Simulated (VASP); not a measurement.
Level of theory: PBEsol GGA, VASP's PBE PAW potentials (set 64) (plane waves; VASP).

VASP input:

**INCAR**
```
SYSTEM  =  CuF
PREC  =  Accurate; ENCUT  =  620; LREAL  =  .FALSE.
LASPH  =  .TRUE.
EDIFF  =  1E-6; NELM  =  100; ALGO  =  Normal
LMAXMIX  =  4
ISMEAR  =  1; SIGMA  =  0.1
GGA  =  PS
IBRION  =  2; NSW  =  40; ISIF  =  3
EDIFFG  =  -0.02; PSTRESS  =  200
LWAVE  =  .FALSE.; LCHARG  =  .FALSE.
```

File KPOINTS:
```
Regular mesh
0
G
14 14 5
```

File POSCAR:
```
CuF
1
    2.5484616972     0.0000000003     0.0000000000
   -1.2742308483     2.2070324194    -0.0000000000
    0.0000000000    -0.0000000000     6.4284366085
Cu F
2 2
Direct
  0.0000000000   0.0000000000   0.0000000000
  0.0000000000   0.0000000000   0.5000000000
  0.3333330000   0.6666670000   0.2500000000
  0.6666670000   0.3333330000   0.7500000000
```

POTCAR, in this order: Cu F (PBE.64 set). Program: vasp_std.

Predict the energy per atom (σ→0), band gap (on the k-mesh).

```
Quantity                                                     Value
------------------------  ----------------------------------------
energy per atom (σ→0)                               -3.830 eV/atom
band gap (on the k-mesh)  none (metal, semimetal or under 0.01 eV)
```

**OSZICAR**
```
...
DAV:   8    -0.153372310756E+02   -0.25778E-02   -0.40064E-01  4758   0.610E+00    0.826E-01
DAV:   9    -0.153217919125E+02    0.15439E-01   -0.17589E-02  4284   0.259E+00    0.194E-01
DAV:  10    -0.153215394872E+02    0.25243E-03   -0.65948E-03  4972   0.148E+00    0.902E-02
DAV:  11    -0.153214345161E+02    0.10497E-03   -0.58410E-04  4978   0.501E-01    0.156E-02
DAV:  12    -0.153214424201E+02   -0.79040E-05   -0.67009E-05  3498   0.828E-02    0.124E-02
DAV:  13    -0.153214404979E+02    0.19222E-05   -0.10300E-05  4500   0.549E-02    0.129E-03
DAV:  14    -0.153214406413E+02   -0.14345E-06   -0.41805E-07  1788   0.838E-03
   1 F= -.10807960E+02 E0= -.10808396E+02  d E =-.108080E+02
```

The structure was generated: CuF was put into the NiAs type type (P6_3/mmc), which need not be its known phase. It was relaxed first under an external pressure of 20 GPa. F and E0 in the last line of OSZICAR include the pressure–volume term; the energy per atom doesn't.
